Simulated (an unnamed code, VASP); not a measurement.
# Cross-check of Ge (amorphous Ge) between VASP and the unnamed code, part 2 of 2

One calculation is typed for both programs; each brings its own data sets. How far apart do they land? The cell is taken from a series of runs on this material, whose earlier steps may have relaxed, scaled, displaced or heated it; both programs get it as it stands.

VASP 6.6.1 and the unnamed code.

So far. Step 4 (Comparison): The forces differ by 3.8 meV/Å r.m.s., which is 0.7 % of the r.m.s. force of 0.560 eV/Å (both taken over all components).

### 5. The unnamed code: single point, revPBE, pair 2

Level of this step: the unnamed code beside VASP: Kohn-Sham DFT, plane waves, revPBE (unnamed code).

A single point takes one fixed geometry, so differences don't come from the geometry; what else differs is listed under the comparison.

The cell is taken from a series of runs on this material, whose earlier steps may have relaxed, scaled, displaced or heated it; both programs get it as it stands.

The input, input.yaml:

```yaml
crystal:
  lattice:
    - [11.1875, 0.0, 0.0]
    - [0.0, 11.1875, 0.0]
    - [0.0, 0.0, 11.1875]
  atoms:
    - { symbol: Ge, position: [0.19419, 0.75434, 0.52511] }
    - { symbol: Ge, position: [0.73902, 0.0458, 0.44984] }
    - { symbol: Ge, position: [0.07804, 0.2181, 0.75596] }
    - { symbol: Ge, position: [0.71829, 0.27868, 0.723] }
    - { symbol: Ge, position: [0.10965, 0.18519, 0.1892] }
    - { symbol: Ge, position: [0.58666, 0.34457, 0.34409] }
    - { symbol: Ge, position: [0.9933, 0.5686, 0.31069] }
    - { symbol: Ge, position: [0.12686, 0.02474, 0.84985] }
    - { symbol: Ge, position: [0.60225, 0.25698, 0.92911] }
    - { symbol: Ge, position: [0.34324, 0.7047, 0.68551] }
    - { symbol: Ge, position: [0.73456, 0.3789, 0.5111] }
    - { symbol: Ge, position: [0.24896, 0.56723, 0.82844] }
    - { symbol: Ge, position: [0.05312, 0.683, 0.80249] }
    - { symbol: Ge, position: [0.96011, 0.67122, 0.99696] }
    - { symbol: Ge, position: [0.26252, 0.83834, 0.16035] }
    - { symbol: Ge, position: [0.87574, 0.21685, 0.45741] }
    - { symbol: Ge, position: [0.44136, 0.85097, 0.82365] }
    - { symbol: Ge, position: [0.89755, 0.91207, 0.36507] }
    - { symbol: Ge, position: [0.78196, 0.94154, 0.80106] }
    - { symbol: Ge, position: [0.28486, 0.49464, 0.16083] }
    - { symbol: Ge, position: [0.49004, 0.68854, 0.3885] }
    - { symbol: Ge, position: [0.21677, 0.19806, 0.39235] }
    - { symbol: Ge, position: [0.6708, 0.47678, 0.18925] }
    - { symbol: Ge, position: [0.1719, 0.342, 0.0453] }
    - { symbol: Ge, position: [0.12581, 0.65319, 0.15761] }
    - { symbol: Ge, position: [0.9775, 0.44617, 0.9884] }
    - { symbol: Ge, position: [0.64064, 0.78894, 0.06989] }
    - { symbol: Ge, position: [0.89083, 0.21202, 0.23471] }
    - { symbol: Ge, position: [0.64588, 0.77424, 0.76567] }
    - { symbol: Ge, position: [0.91156, 0.35484, 0.79654] }
    - { symbol: Ge, position: [0.39254, 0.05483, 0.41081] }
    - { symbol: Ge, position: [0.39959, 0.57194, 0.99804] }
    - { symbol: Ge, position: [0.42916, 0.78238, 0.02894] }
    - { symbol: Ge, position: [0.04611, 0.92504, 0.53307] }
    - { symbol: Ge, position: [0.66112, 0.68646, 0.25799] }
    - { symbol: Ge, position: [0.92949, 0.86997, 0.13788] }
    - { symbol: Ge, position: [0.5555, 0.65248, 0.59694] }
    - { symbol: Ge, position: [0.73416, 0.64375, 0.92469] }
    - { symbol: Ge, position: [0.34477, 0.04526, 0.815] }
    - { symbol: Ge, position: [0.44643, 0.10841, 0.62748] }
    - { symbol: Ge, position: [0.70517, 0.15488, 0.1102] }
    - { symbol: Ge, position: [0.764, 0.9637, 0.02226] }
    - { symbol: Ge, position: [0.38474, 0.2129, 0.96623] }
    - { symbol: Ge, position: [0.58548, 0.1212, 0.30364] }
    - { symbol: Ge, position: [0.27032, 0.3949, 0.4826] }
    - { symbol: Ge, position: [0.41104, 0.48514, 0.34509] }
    - { symbol: Ge, position: [0.0655, 0.14644, 0.54656] }
    - { symbol: Ge, position: [0.10311, 0.54222, 0.49996] }
    - { symbol: Ge, position: [0.32257, 0.07549, 0.14708] }
    - { symbol: Ge, position: [0.56562, 0.459, 0.71714] }
    - { symbol: Ge, position: [0.1052, 0.99005, 0.06931] }
    - { symbol: Ge, position: [0.98898, 0.88669, 0.73934] }
    - { symbol: Ge, position: [0.40126, 0.32498, 0.6441] }
    - { symbol: Ge, position: [0.95588, 0.53544, 0.671] }
    - { symbol: Ge, position: [0.2523, 0.34311, 0.81262] }
    - { symbol: Ge, position: [0.77587, 0.58856, 0.55556] }
    - { symbol: Ge, position: [0.83771, 0.70479, 0.37958] }
    - { symbol: Ge, position: [0.66813, 0.07263, 0.65629] }
    - { symbol: Ge, position: [0.33066, 0.84183, 0.37277] }
    - { symbol: Ge, position: [0.88421, 0.42224, 0.18142] }
    - { symbol: Ge, position: [0.59479, 0.47562, 0.97875] }
kpoints:
  mp_grid: { grid: [1, 1, 1] }
hamiltonian:
  xc: revpbe
scf:
  occupations: { method: fermi_dirac, width: 0.05 }
output:
  forces: true
  stress: true
  populations: true
  dos:
    method: { smearing: { sigma: 0.15 } }
    de: 0.1
    projected: { site_lists: { Ge: [Ge] } }
  eigenvalues: true
  write_density: true
  write_potential: true
  volumetric_format: npy
```

On the command line:

```sh
> dft run input.yaml --threads 4 --pin off --max-ram 8192MiB --backend cpu --events-out ev --progress --plain --runs-dir out
```

Numbers of over 12 decimals in the logs are rounded to 6 here.

Log:

```text
[...]
Crystal: 61 atoms, lattice volume = 1400.229 Å³
Basis set: ecut = 420 eV, 27369 PW (Γ), exchange–correlation on 150×150×150 points (8 copies of the dense FFT grid, shifted against one another)
Bands: 513, of which v1, the nominal top of the filled ones, is band 427 counted from 1 (426 counted from 0)
Symmetry: 1 space group operations
[...]
k-points: 1
[...]
--- Löwdin populations: 61 sites ---
  site symbol       q [e]
     0     Ge     13.9885
     1     Ge     14.0144
     2     Ge     13.9532
     3     Ge     13.9750
     4     Ge     13.9998
     5     Ge     14.0050
     6     Ge     13.9801
     7     Ge     13.9861
[...]
57     Ge     13.9573
    58     Ge     13.9363
    59     Ge     13.9892
    60     Ge     13.9821
  spilling = 0.001673 (of n_electrons = 854.000000)
[key lines of the parts left out:]
SCF converged after 13 iterations
Free energy (F): -262228.089149 eV
Fermi energy:    8.198361 eV
P = ⅓ Tr σ = 4.2873 GPa (42.873 kbar)
```

The job ended after 41 s (4 threads of Arm Neoverse V1, shared host; peak memory 2 GiB).

### 6. VASP: single point, revPBE, pair 2

The same cell, functional, mesh and smearing now go to VASP, with its own data sets.

The input, INCAR:

```
SYSTEM = Ge
PREC = Accurate
ENCUT = 500
EDIFF = 1E-06
NELM = 120
ISMEAR = -1
SIGMA = 0.05
LREAL = Auto
ALGO = Normal
GGA = RE
NBANDS = 496
LORBIT = 11
LWAVE = .FALSE.
LCHARG = .FALSE.
ISIF = 2
LASPH = .TRUE.
GGA_COMPAT = .FALSE.
EFERMI = MIDGAP
NCORE = 2
```

The input, POSCAR:

```
Ge
1.0
   11.1875000000      0.0000000000      0.0000000000
    0.0000000000     11.1875000000      0.0000000000
    0.0000000000      0.0000000000     11.1875000000
Ge
61
Direct
    0.1941900000      0.7543400000      0.5251100000
    0.7390200000      0.0458000000      0.4498400000
    0.0780400000      0.2181000000      0.7559600000
    0.7182900000      0.2786800000      0.7230000000
    0.1096500000      0.1851900000      0.1892000000
    0.5866600000      0.3445700000      0.3440900000
    0.9933000000      0.5686000000      0.3106900000
    0.1268600000      0.0247400000      0.8498500000
    0.6022500000      0.2569800000      0.9291100000
    0.3432400000      0.7047000000      0.6855100000
    0.7345600000      0.3789000000      0.5111000000
    0.2489600000      0.5672300000      0.8284400000
    0.0531200000      0.6830000000      0.8024900000
    0.9601100000      0.6712200000      0.9969600000
    0.2625200000      0.8383400000      0.1603500000
    0.8757400000      0.2168500000      0.4574100000
    0.4413600000      0.8509700000      0.8236500000
    0.8975500000      0.9120700000      0.3650700000
    0.7819600000      0.9415400000      0.8010600000
    0.2848600000      0.4946400000      0.1608300000
    0.4900400000      0.6885400000      0.3885000000
    0.2167700000      0.1980600000      0.3923500000
    0.6708000000      0.4767800000      0.1892500000
    0.1719000000      0.3420000000      0.0453000000
    0.1258100000      0.6531900000      0.1576100000
    0.9775000000      0.4461700000      0.9884000000
    0.6406400000      0.7889400000      0.0698900000
    0.8908300000      0.2120200000      0.2347100000
    0.6458800000      0.7742400000      0.7656700000
    0.9115600000      0.3548400000      0.7965400000
    0.3925400000      0.0548300000      0.4108100000
    0.3995900000      0.5719400000      0.9980400000
    0.4291600000      0.7823800000      0.0289400000
    0.0461100000      0.9250400000      0.5330700000
    0.6611200000      0.6864600000      0.2579900000
    0.9294900000      0.8699700000      0.1378800000
    0.5555000000      0.6524800000      0.5969400000
    0.7341600000      0.6437500000      0.9246900000
    0.3447700000      0.0452600000      0.8150000000
    0.4464300000      0.1084100000      0.6274800000
    0.7051700000      0.1548800000      0.1102000000
    0.7640000000      0.9637000000      0.0222600000
    0.3847400000      0.2129000000      0.9662300000
    0.5854800000      0.1212000000      0.3036400000
    0.2703200000      0.3949000000      0.4826000000
    0.4110400000      0.4851400000      0.3450900000
    0.0655000000      0.1464400000      0.5465600000
    0.1031100000      0.5422200000      0.4999600000
    0.3225700000      0.0754900000      0.1470800000
    0.5656200000      0.4590000000      0.7171400000
    0.1052000000      0.9900500000      0.0693100000
    0.9889800000      0.8866900000      0.7393400000
    0.4012600000      0.3249800000      0.6441000000
    0.9558800000      0.5354400000      0.6710000000
    0.2523000000      0.3431100000      0.8126200000
    0.7758700000      0.5885600000      0.5555600000
    0.8377100000      0.7047900000      0.3795800000
    0.6681300000      0.0726300000      0.6562900000
    0.3306600000      0.8418300000      0.3727700000
    0.8842100000      0.4222400000      0.1814200000
    0.5947900000      0.4756200000      0.9787500000
```

The input, KPOINTS:

```
Automatic mesh
0
Gamma
1 1 1
0 0 0
```

The projector-augmented-wave data sets are Ge_d (PBE family, release 64).

On the command line:

```sh
> mpirun -np 8 vasp_gam
```

Log:

```text
[banner, memory and clock lines left out]
running    8 mpi-ranks, on    1 nodes
[...]
[... a notice as in an earlier step ...]

 LDA part: xc-table for (Slater+PW92), standard interpolation
 POSCAR, INCAR and KPOINTS ok, starting setup
[...]
entering main loop
       N       E                     dE             d eps       ncg     rms          rms(c)
DAV:   1     0.179837499987E+05    0.17984E+05   -0.33327E+05  1024   0.537E+03
DAV:   2     0.439422388631E+04   -0.13590E+05   -0.12994E+05   992   0.126E+03
DAV:   3     0.684094217124E+03   -0.37101E+04   -0.35754E+04   992   0.335E+02
DAV:   4    -0.151412663756E+03   -0.83551E+03   -0.76934E+03  1104   0.146E+02
[...]
DAV:  17    -0.243236450857E+03   -0.10561E-04   -0.82339E-05  1240   0.519E-02    0.273E-03
DAV:  18    -0.243236455547E+03   -0.46898E-05   -0.39243E-05  1088   0.245E-02    0.226E-03
DAV:  19    -0.243236455967E+03   -0.42023E-06   -0.52154E-06   880   0.180E-02
   1 F= -.24323646E+03 E0= -.24322283E+03  d E =-.272606E-01
```

OUTCAR, selected parts (step 6):

```text
  Total       32.7866253     36.1553120     39.5471433      6.1747667     -1.4903479    -12.2626449
  in kB       37.5152768     41.3698124     45.2508305      7.0653225     -1.7052934    -14.0312250
  external PRESSURE =      41.3786399 kB  Pullay stress =       0.0000000 kB

 POSITION                                       TOTAL-FORCE (eV/Angst)
 -----------------------------------------------------------------------------------
      2.17250      8.43918      5.87467         0.004606      0.001100      0.011595
      8.26779      0.51239      5.03259         0.006573      0.003934      0.001026
      0.87307      2.43999      8.45730         0.012423      0.002055      0.007902
      8.03587      3.11773      8.08856         0.004156      0.008862     -0.010393
      1.22671      2.07181      2.11667        -0.009625      0.009277      0.011070
      6.56326      3.85488      3.84951         0.004091     -0.007485     -0.002400
     11.11254      6.36121      3.47584         0.005852      0.016014     -0.007153
      1.41925      0.27678      9.50770        -0.002700      0.005621      0.001885
      6.73767      2.87496     10.39442        -0.001281     -0.007365      0.008182
      3.84000      7.88383      7.66914        -0.006639      0.003057     -0.002389
      8.21789      4.23894      5.71793        -0.003480      0.010795      0.005880
      2.78524      6.34589      9.26817         0.001936     -0.003899      0.007670
      0.59428      7.64106      8.97786        -0.002643     -0.008526     -0.001289
     10.74123      7.50927     11.15349        -0.015357      0.030080      0.009447
[...]
-----------------------------------------------------------------------------------
    total drift:                                0.008264     -0.000043     -0.000663

  FREE ENERGIE OF THE ION-ELECTRON SYSTEM (eV)
  ---------------------------------------------------
  free  energy   TOTEN  =      -243.2364559673 eV

  energy  without entropy=     -243.2091953322  energy(sigma->0) =     -243.22282565

[... 2 parts as in an earlier step ...]

[... 1 further part left out ...]
[key lines of the parts left out:]
E-fermi :   4.6619
```

The run ends at a pressure of 4.14 GPa, with forces up to 0.038 eV/Å.

### 7. Side by side

The two programs side by side:

| quantity | unnamed code | VASP | difference |
| --- | --- | --- | --- |
| pressure (GPa) | 4.29 | 4.14 | +0.15 |
| gap on the k mesh (eV) | 0.381 | 0.380 | +0.001 |

The largest component of a force difference here is 9 meV/Å. A gap on the mesh is an upper bound, since the band edges may lie between its points.

### 8. What came out

| Item | Value |
| --- | --- |
| r.m.s. force difference (single point, revPBE, pair 1) | 0.68 % of the r.m.s. force |
| difference in gap on the k mesh (single point, revPBE, pair 2) | 9.8e-4 eV |

**Reading.** The r.m.s. force difference is 0.68 % of the r.m.s. force (single point, revPBE, pair 1), within the 3 % picked in this series as the mark of a large difference. Such differences can come from data sets, numerical settings and the points named under the comparisons, not from the functional's error against experiment.

[Lines on the potential files, build, host, timing and source positions are cut from VASP's logs without a mark.]

[Logs are printed without paths, hosts, clocks, repeated set-up lines and the standing remarks that a program may print on its own settings, such as how far it seeks lower states.]

[Hosts, paths, dates, database ids (printed as entryN), source tags and the programs' standing remarks are cut or masked in the printed files.]

[VASP runs that did not converge can be left out without a line of their own.]
